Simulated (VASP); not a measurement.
# PbZrO3 (001), ZrO2 faces, 5 units in VASP, part 4 of 5

Wanted: how PbZrO3 (001), ZrO2 faces, 5 units relaxes, and what it costs to take an electron out.

VASP 6.6.1; PBE; plane waves and PAW (Zr_sv, O, Pb).

So far. Step 2 (Surface relaxation): The run ended after 30 ionic steps, 0.430 eV below its first step, once the forces on the free atoms met EDIFFG = -0.03. Step 3 (Vacuum level and density of states): The vacuum level lies 4.50 eV above the highest filled level at the upper face; both faces agree, as the slab has next to no dipole.

## 4. The slab in a field, field -0.1

A field across the slab, with the atoms held, gives the electronic response: the dipole changes linearly with the field, and the energy has a linear term from the slab's own dipole and a quadratic one from its polarisability.

The input, INCAR:

```
SYSTEM = Zr6Pb5O17
PREC = Normal
ENCUT = 400
EDIFF = 1E-06
NELM = 120
ISMEAR = 0
SIGMA = 0.05
LREAL = Auto
ALGO = Fast
GGA = PE
NBANDS = 116
LASPH = .TRUE.
LORBIT = 11
LWAVE = .FALSE.
LCHARG = .FALSE.
KPAR = 4
IDIPOL = 3
LDIPOL = .TRUE.
DIPOL = 0.5 0.5 0.5
EFIELD = -0.1
LVHAR = .TRUE.
```

The input, POSCAR:

```
Zr6Pb5O17
1.0
    4.1600000000      0.0000000000      0.0000000000
    0.0000000000      4.1600000000      0.0000000000
    0.0000000000      0.0000000000     38.8000000000
Zr O Pb
6 17 5
Direct
    0.5000000000      0.5000000000      0.2333375484
    0.5000000000      0.5000000000      0.3392347527
    0.5000000000      0.5000000000      0.4462532642
    0.5000000000      0.5000000000      0.5537467358
    0.5000000000      0.5000000000      0.6607652473
    0.5000000000      0.5000000000      0.7666624516
    0.0000000000      0.5000000000      0.2312078601
    0.5000000000      0.0000000000      0.2312078601
    0.5000000000      0.5000000000      0.2833727056
    0.0000000000      0.5000000000      0.3385118841
    0.5000000000      0.0000000000      0.3385118841
    0.5000000000      0.5000000000      0.3919590548
    0.0000000000      0.5000000000      0.4460280940
    0.5000000000      0.0000000000      0.4460280940
    0.5000000000      0.5000000000      0.5000000000
    0.0000000000      0.5000000000      0.5539719060
    0.5000000000      0.0000000000      0.5539719060
    0.5000000000      0.5000000000      0.6080409452
    0.0000000000      0.5000000000      0.6614881159
    0.5000000000      0.0000000000      0.6614881159
    0.5000000000      0.5000000000      0.7166272944
    0.0000000000      0.5000000000      0.7687921399
    0.5000000000      0.0000000000      0.7687921399
    0.0000000000      0.0000000000      0.2782006766
    0.0000000000      0.0000000000      0.3906585323
    0.0000000000      0.0000000000      0.5000000000
    0.0000000000      0.0000000000      0.6093414677
    0.0000000000      0.0000000000      0.7217993234
```

The input, KPOINTS:

```
Automatic mesh
0
Gamma
6 6 1
0 0 0
```

The projector-augmented-wave data sets are Zr_sv, O and Pb (PBE family, release 64).

On the command line:

```sh
$ mpirun -np 4 vasp_std
```

The program printed:

```text
[... set-up lines as in an earlier step ...]
 entering main loop
       N       E                     dE             d eps       ncg     rms          rms(c)
DAV:   1     0.176420455403E+04    0.17642E+04   -0.85249E+04  2632   0.124E+03
DAV:   2    -0.455658726227E+02   -0.18098E+04   -0.17504E+04  2936   0.369E+02
DAV:   3    -0.255934001453E+03   -0.21037E+03   -0.20848E+03  2820   0.121E+02
DAV:   4    -0.271632337565E+03   -0.15698E+02   -0.15672E+02  4256   0.290E+01
DAV:   5    -0.273161565526E+03   -0.15292E+01   -0.15291E+01  3408   0.515E+00    0.717E+01
RMM:   6    -0.221435769407E+03    0.51726E+02   -0.24231E+02  2395   0.367E+01    0.317E+01
RMM:   7    -0.224290324811E+03   -0.28546E+01   -0.52199E+01  3467   0.123E+01    0.180E+01
RMM:   8    -0.223371785043E+03    0.91854E+00   -0.81684E+00  3295   0.689E+00    0.834E+00
RMM:   9    -0.223412740359E+03   -0.40955E-01   -0.19101E+00  3755   0.308E+00    0.251E+00
RMM:  10    -0.223473225424E+03   -0.60485E-01   -0.94555E-01  3857   0.201E+00    0.174E+00
RMM:  11    -0.223455581226E+03    0.17644E-01   -0.32945E-01  3666   0.137E+00    0.582E-01
RMM:  12    -0.223466858081E+03   -0.11277E-01   -0.15979E-01  3932   0.758E-01    0.529E-01
RMM:  13    -0.223470541580E+03   -0.36835E-02   -0.54044E-02  4159   0.425E-01    0.356E-01
RMM:  14    -0.223473082857E+03   -0.25413E-02   -0.26990E-02  4189   0.287E-01    0.202E-01
WARNING in EDDRMM: call to ZHEGV failed, returncode =   8  4     58
RMM:  15    -0.223475463429E+03   -0.23806E-02   -0.12664E-02  4027   0.241E-01    0.126E-01
WARNING in EDDRMM: call to ZHEGV failed, returncode =   6  3      8
RMM:  16    -0.223475865379E+03   -0.40195E-03   -0.62708E-03  4091   0.147E-01    0.590E-02
WARNING in EDDRMM: call to ZHEGV failed, returncode =   8  4     35
RMM:  17    -0.223476987058E+03   -0.11217E-02   -0.31718E-03  4171   0.110E-01    0.552E-02
RMM:  18    -0.223477785613E+03   -0.79855E-03   -0.18442E-03  4136   0.783E-02    0.329E-02
WARNING in EDDRMM: call to ZHEGV failed, returncode =   6  3     13
WARNING in EDDRMM: call to ZHEGV failed, returncode =   6  3     92
RMM:  19    -0.223478056543E+03   -0.27093E-03   -0.94684E-04  4166   0.503E-02    0.948E-03
RMM:  20    -0.223478310640E+03   -0.25410E-03   -0.49217E-04  4067   0.388E-02    0.164E-02
WARNING in EDDRMM: call to ZHEGV failed, returncode =   8  4     28
WARNING in EDDRMM: call to ZHEGV failed, returncode =   8  4     37
WARNING in EDDRMM: call to ZHEGV failed, returncode =   8  4     49
RMM:  21    -0.223478431527E+03   -0.12089E-03   -0.29933E-04  3904   0.273E-02    0.656E-03
WARNING in EDDRMM: call to ZHEGV failed, returncode =   6  3     67
RMM:  22    -0.223478494782E+03   -0.63254E-04   -0.17602E-04  3655   0.194E-02    0.548E-03
RMM:  23    -0.223478527729E+03   -0.32947E-04   -0.95542E-05  3356   0.140E-02    0.674E-03
WARNING in EDDRMM: call to ZHEGV failed, returncode =   6  3     28
RMM:  24    -0.223478571315E+03   -0.43586E-04   -0.55661E-05  3145   0.106E-02    0.757E-03
WARNING in EDDRMM: call to ZHEGV failed, returncode =   6  3     28
RMM:  25    -0.223478600733E+03   -0.29418E-04   -0.35033E-05  2954   0.856E-03    0.482E-03
WARNING in EDDRMM: call to ZHEGV failed, returncode =   6  3     29
WARNING in EDDRMM: call to ZHEGV failed, returncode =   6  3     66
RMM:  26    -0.223478614406E+03   -0.13673E-04   -0.20554E-05  2544   0.640E-03    0.314E-03
RMM:  27    -0.223478624638E+03   -0.10232E-04   -0.13383E-05  2511   0.541E-03    0.186E-03
WARNING in EDDRMM: call to ZHEGV failed, returncode =   8  4     25
RMM:  28    -0.223478628536E+03   -0.38984E-05   -0.85058E-06  2162   0.428E-03    0.120E-03
RMM:  29    -0.223478630921E+03   -0.23852E-05   -0.57542E-06  2046   0.370E-03    0.815E-04
RMM:  30    -0.223478633142E+03   -0.22208E-05   -0.38748E-06  1965   0.318E-03    0.637E-04
RMM:  31    -0.223478635317E+03   -0.21748E-05   -0.27350E-06  1854   0.280E-03    0.512E-04
RMM:  32    -0.223478636015E+03   -0.69838E-06   -0.21695E-06  1723   0.250E-03
   1 F= -.22347864E+03 E0= -.22347864E+03  d E =-.120654E-14
```

It took 3.7 min on 4 MPI ranks of AMD EPYC 7R43, shared host; peak memory 1.9 GiB; 15 min of CPU time.

From OUTCAR (step 4):

```text
The static configuration has the point symmetry D_4h.

 Found     10 irreducible k-points:

   NELECT =     194.0000    total number of electrons

 dipolmoment           0.000000      0.000000     -0.190254 electrons x Angstroem

 E-fermi :   1.2838

 k-point     1 :       0.0000    0.0000    0.0000
  band No.  band energies     occupation
    ...
     93       0.5015      2.00000
     94       0.5015      2.00000
     95       0.5188      2.00000
     96       0.5188      2.00000
     97       0.5971      2.00000
     98       3.4527      0.00000
     99       3.8479      0.00000
    100       3.8571      0.00000
    101       4.1766      0.00000
    102       4.1766      0.00000
    ...

 k-point     2 :       0.1667    0.0000    0.0000
  band No.  band energies     occupation
    ...
     93       0.3373      2.00000
     94       0.3409      2.00000
     95       0.3737      2.00000
     96       0.4203      2.00000
     97       0.5133      2.00000
     98       3.9064      0.00000
     99       4.1349      0.00000
    100       4.1907      0.00000
    101       4.3693      0.00000
    102       4.3874      0.00000
    ...

  Total       -7.1756517     -7.1756517     -9.9773620      0.0000000      0.0000000      0.0000000
  in kB      -17.1219628    -17.1219628    -23.8071784      0.0000000      0.0000000      0.0000000
  external PRESSURE =     -19.3503680 kB  Pullay stress =       0.0000000 kB

 POSITION                                       TOTAL-FORCE (eV/Angst)
 -----------------------------------------------------------------------------------
      2.08000      2.08000      9.05350        -0.000000     -0.000000      0.076136
      2.08000      2.08000     13.16231        -0.000000     -0.000000      0.128401
      2.08000      2.08000     17.31463         0.000000     -0.000000      0.105338
      2.08000      2.08000     21.48537        -0.000000      0.000000      0.070172
      2.08000      2.08000     25.63769        -0.000000     -0.000000      0.048100
      2.08000      2.08000     29.74650        -0.000000      0.000000      0.084771
      0.00000      2.08000      8.97086        -0.000000      0.000000     -0.040303
      2.08000      0.00000      8.97086        -0.000000     -0.000000     -0.040303
      2.08000      2.08000     10.99486        -0.000000     -0.000000     -0.110184
      0.00000      2.08000     13.13426        -0.000000     -0.000000     -0.054479
      2.08000      0.00000     13.13426         0.000000     -0.000000     -0.054479
      2.08000      2.08000     15.20801        -0.000000     -0.000000     -0.073470
      0.00000      2.08000     17.30589        -0.000000      0.000000     -0.038044
      2.08000      0.00000     17.30589        -0.000000     -0.000000     -0.038044
      2.08000      2.08000     19.40000        -0.000000      0.000000     -0.072786
      0.00000      2.08000     21.49411        -0.000000     -0.000000     -0.034963
      2.08000      0.00000     21.49411        -0.000000      0.000000     -0.034963
      2.08000      2.08000     23.59199        -0.000000     -0.000000     -0.073279
      0.00000      2.08000     25.66574        -0.000000     -0.000000     -0.018801
      2.08000      0.00000     25.66574         0.000000     -0.000000     -0.018801
      2.08000      2.08000     27.80514        -0.000000     -0.000000     -0.028550
      0.00000      2.08000     29.82914        -0.000000     -0.000000     -0.034771
      2.08000      0.00000     29.82914        -0.000000     -0.000000     -0.034771
      0.00000      0.00000     10.79419        -0.000000     -0.000000      0.070880
      0.00000      0.00000     15.15755        -0.000000     -0.000000      0.053197
      0.00000      0.00000     19.40000        -0.000000     -0.000000      0.057986
      0.00000      0.00000     23.64245        -0.000000     -0.000000      0.062507
      0.00000      0.00000     28.00581        -0.000000     -0.000000      0.043502
 -----------------------------------------------------------------------------------
    total drift:                                0.000000      0.000000     -0.000861

  FREE ENERGIE OF THE ION-ELECTRON SYSTEM (eV)
  ---------------------------------------------------
  free  energy   TOTEN  =      -223.4786360152 eV

  energy  without entropy=     -223.4786360152  energy(sigma->0) =     -223.47863602

 vacuum level on the upper side and lower side of the slab         6.388         4.578

 total charge
# of ion       s       p       d       tot
------------------------------------------
    1        2.205   6.061   1.514   9.780
    2        2.199   6.087   1.417   9.703
    3        2.200   6.090   1.414   9.705
    4        2.200   6.090   1.414   9.705
    5        2.199   6.087   1.415   9.702
    6        2.204   6.062   1.510   9.776
    7        1.594   3.465   0.000   5.060
    8        1.594   3.465   0.000   5.060
    9        1.599   3.479   0.000   5.078
   10        1.595   3.469   0.000   5.064
   11        1.595   3.469   0.000   5.064
   12        1.596   3.473   0.000   5.068
   13        1.596   3.470   0.000   5.066
   14        1.596   3.470   0.000   5.066
   15        1.595   3.468   0.000   5.064
   16        1.596   3.470   0.000   5.066
   17        1.596   3.470   0.000   5.066
   18        1.596   3.473   0.000   5.069
   19        1.595   3.469   0.000   5.064
   20        1.595   3.469   0.000   5.064
   21        1.599   3.480   0.000   5.079
   22        1.595   3.465   0.000   5.059
   23        1.595   3.465   0.000   5.059
   24        1.828   0.651   0.110   2.589
   25        1.826   0.612   0.101   2.540
   26        1.826   0.609   0.100   2.534
   27        1.826   0.613   0.101   2.540
   28        1.827   0.653   0.110   2.590
--------------------------------------------------
tot         49.468  98.604   9.206 157.279

[... 8 parts as in an earlier step ...]

[... 5 further parts left out ...]
```

This step gave:

```yaml
electronic_cycles: 32
free_energy_toten: -223.4786 eV
fermi_energy: 1.284 eV
dipole_moment: 0, 0, -0.1903 e·Å
gap_on_the_k_mesh: 2.299 eV
least_direct_gap_on_the_k_mesh: 2.554 eV
```

The planar average of the electrostatic potential oscillates, so the rows of the table below give means over windows of 2.12 Å about each position, cut where the curve ends. Its maxima inside the range that stand out by 2 % of the span (Å: eV): 6.7: 3.88, 10.0: -3.44, 12.0: 1.70, 14.1: -0.687, 16.3: 0.693, 18.3: 0.158, 20.5: 0.193, 22.5: 0.786, 24.7: -0.530, 26.8: 1.93, 28.8: -3.15, 38.4: 5.10. Its minima: 0.4: 3.29, 9.0: -13.8, 10.9: -8.00, 13.1: -13.3, 15.2: -7.60, 17.3: -13.1, 19.4: -7.48, 21.5: -13.1, 23.6: -7.47, 25.7: -13.1, 27.9: -7.73, 29.8: -13.4.

Zero at the Fermi level. Planar average of the electrostatic potential against height; means over each step:

height (Å), planar average of the electrostatic potential (eV) and a bar from the least value:
```
     1.06        3.4 ##########################
     3.18        3.6 ###########################
     5.30        3.8 ###########################
     7.42        2.7 #########################
     9.54       -7.7 
    11.66       -3.2 ###########
    13.78       -6.2 ####
    15.90       -3.8 #########
    18.02       -5.7 #####
    20.14       -4.1 #########
    22.26       -5.2 ######
    24.38       -4.7 #######
    26.50       -4.3 ########
    28.62       -6.3 ###
    30.74       -1.5 ###############
    32.86        4.5 #############################
    34.98        4.8 #############################
    37.10        5.0 ##############################
```

Force (size) by element, in eV/Å:

```tsv
element	atoms	mean	spread (r.m.s.)	least	largest
Zr	6	0.085	0.026	0.048	0.128
O	17	0.047	0.023	0.019	0.110
Pb	5	0.058	0.009	0.044	0.071
```

The atoms with the largest values:

```tsv
atom	x, y, z (Å)	force (eV/Å)
Zr2	2.08, 2.08, 13.16	0.000, 0.000, 0.128
O9	2.08, 2.08, 10.99	0.000, 0.000, -0.110
Zr3	2.08, 2.08, 17.31	0.000, 0.000, 0.105
Zr6	2.08, 2.08, 29.75	0.000, 0.000, 0.085
Zr1	2.08, 2.08, 9.05	0.000, 0.000, 0.076
O12	2.08, 2.08, 15.21	0.000, 0.000, -0.073
O18	2.08, 2.08, 23.59	0.000, 0.000, -0.073
O15	2.08, 2.08, 19.40	0.000, 0.000, -0.073
```

VASP counts the dipole in electrons times Å, so a positive number points the physical dipole along −c. A positive EFIELD is likewise a physical field along −c.

Energy at zero smearing: -223.47864 eV.

## 5. The slab in a field, field 0.1

Changes to INCAR since step 4:

```diff
@@ -19,3 +19,3 @@
 DIPOL = 0.5 0.5 0.5
-EFIELD = -0.1
+EFIELD = 0.1
 LVHAR = .TRUE.
```

POSCAR is that of step 4.

KPOINTS is that of step 4.

On the command line:

```sh
$ mpirun -np 4 vasp_std
```

The program printed:

```text
[... set-up lines as in an earlier step ...]
 entering main loop
       N       E                     dE             d eps       ncg     rms          rms(c)
DAV:   1     0.177085374116E+04    0.17709E+04   -0.85181E+04  2624   0.124E+03
DAV:   2    -0.454732222580E+02   -0.18163E+04   -0.17596E+04  2956   0.369E+02
DAV:   3    -0.255807618572E+03   -0.21033E+03   -0.20842E+03  2804   0.122E+02
DAV:   4    -0.271606266046E+03   -0.15799E+02   -0.15772E+02  4184   0.292E+01
[...]
RMM:  16    -0.223475895260E+03   -0.41810E-03   -0.65348E-03  4086   0.152E-01    0.633E-02
RMM:  17    -0.223476998939E+03   -0.11037E-02   -0.32693E-03  4191   0.111E-01    0.508E-02
RMM:  18    -0.223477744786E+03   -0.74585E-03   -0.19234E-03  4162   0.777E-02    0.302E-02
WARNING in EDDRMM: call to ZHEGV failed, returncode =   6  3      8
RMM:  19    -0.223478048463E+03   -0.30368E-03   -0.92310E-04  4179   0.503E-02    0.107E-02
WARNING in EDDRMM: call to ZHEGV failed, returncode =   6  3     35
RMM:  20    -0.223478304092E+03   -0.25563E-03   -0.48665E-04  4096   0.391E-02    0.166E-02
[...]
WARNING in EDDRMM: call to ZHEGV failed, returncode =   6  3     91
RMM:  23    -0.223478530610E+03   -0.31125E-04   -0.91424E-05  3317   0.137E-02    0.662E-03
RMM:  24    -0.223478571152E+03   -0.40542E-04   -0.52121E-05  3176   0.104E-02    0.740E-03
RMM:  25    -0.223478597989E+03   -0.26837E-04   -0.32426E-05  2959   0.823E-03    0.564E-03
WARNING in EDDRMM: call to ZHEGV failed, returncode =   6  3     93
RMM:  26    -0.223478614882E+03   -0.16893E-04   -0.19893E-05  2611   0.654E-03    0.316E-03
RMM:  27    -0.223478624853E+03   -0.99714E-05   -0.12520E-05  2412   0.526E-03    0.154E-03
WARNING in EDDRMM: call to ZHEGV failed, returncode =   6  3     93
RMM:  28    -0.223478628802E+03   -0.39492E-05   -0.79650E-06  2170   0.418E-03    0.114E-03
RMM:  29    -0.223478630787E+03   -0.19853E-05   -0.53308E-06  2003   0.348E-03    0.977E-04
RMM:  30    -0.223478632042E+03   -0.12551E-05   -0.35413E-06  1875   0.298E-03    0.927E-04
RMM:  31    -0.223478633604E+03   -0.15611E-05   -0.23550E-06  1752   0.262E-03    0.815E-04
WARNING in EDDRMM: call to ZHEGV failed, returncode =   8  4     46
RMM:  32    -0.223478636003E+03   -0.24000E-05   -0.21814E-06  1926   0.252E-03    0.438E-04
RMM:  33    -0.223478636230E+03   -0.22640E-06   -0.13047E-06  1598   0.212E-03
   1 F= -.22347864E+03 E0= -.22347864E+03  d E =-.218715E-18
```

The job ended after 3.9 min (4 MPI ranks; peak memory 1.9 GiB).

From OUTCAR (step 5):

```text
  Total       -7.1755401     -7.1755401     -9.9776858      0.0000000      0.0000000     -0.0000000
  in kB      -17.1216964    -17.1216964    -23.8079509      0.0000000      0.0000000     -0.0000000
  external PRESSURE =     -19.3504479 kB  Pullay stress =       0.0000000 kB

 POSITION                                       TOTAL-FORCE (eV/Angst)
 -----------------------------------------------------------------------------------
      2.08000      2.08000      9.05350         0.000000      0.000000     -0.085272
      2.08000      2.08000     13.16231         0.000000     -0.000000     -0.048124
      2.08000      2.08000     17.31463         0.000000      0.000000     -0.070187
      2.08000      2.08000     21.48537         0.000000      0.000000     -0.105324
      2.08000      2.08000     25.63769        -0.000000      0.000000     -0.128383
      2.08000      2.08000     29.74650         0.000000      0.000000     -0.075858
      0.00000      2.08000      8.97086         0.000000     -0.000000      0.034805
      2.08000      0.00000      8.97086         0.000000      0.000000      0.034805
      2.08000      2.08000     10.99486         0.000000      0.000000      0.028463
      0.00000      2.08000     13.13426         0.000000      0.000000      0.018815
      2.08000      0.00000     13.13426         0.000000     -0.000000      0.018815
      2.08000      2.08000     15.20801         0.000000      0.000000      0.073272
      0.00000      2.08000     17.30589        -0.000000      0.000000      0.034977
      2.08000      0.00000     17.30589         0.000000      0.000000      0.034977
[...]
-----------------------------------------------------------------------------------
    total drift:                                0.000000      0.000000      0.000539

  FREE ENERGIE OF THE ION-ELECTRON SYSTEM (eV)
  ---------------------------------------------------
  free  energy   TOTEN  =      -223.4786362299 eV

  energy  without entropy=     -223.4786362299  energy(sigma->0) =     -223.47863623

[... 2 parts as in an earlier step ...]

[... 1 further part left out ...]
[key lines of the parts left out:]
E-fermi :   1.3222
```

This step gave:

* electronic cycles: 33
* Fermi energy: 1.322 eV
* dipole moment: 0, 0, 0.1903 e·Å

Energy at zero smearing: -223.47864 eV.

## 6. Derived quantities

This step: slab, PBE; plane waves and PAW (VASP 6.6.1).

Derived from the runs above.

This step gave:

| Quantity | Value |
| --- | --- |
| polarisability per area of the slab or monolayer | 1.583 Å |
| ionisation potential at the upper face | 4.502 eV |

VASP counts both for electrons: a positive EFIELD is a field along -c, and a positive dipole, in electrons times A, points along -c. Field, by row:

```tsv
EFIELD (eV/Å)	dipole along z (e Å)	energy change (eV)
-0.1	-0.1903	-0.009512
0	0	0
0.1	0.1903	-0.009512
```

The polarisability is the slope of the dipole against the field, as a volume for each unit of area.

(Part 4 of 5 ends here.)

[Lines on the potential files, build, host, timing and source positions are cut from VASP's logs without a mark.]

[Logs are printed without paths, hosts, clocks, repeated set-up lines and the standing remarks that a program may print on its own settings, such as how far it seeks lower states.]

[Hosts, paths, dates, database ids (printed as entryN), source tags and the programs' standing remarks are cut or masked in the printed files.]

[In band tables of VASP the shares of atoms and orbitals are scaled to a sum of 1 inside the atoms' spheres.]

[Runs that stopped without an error message from VASP are left out.]
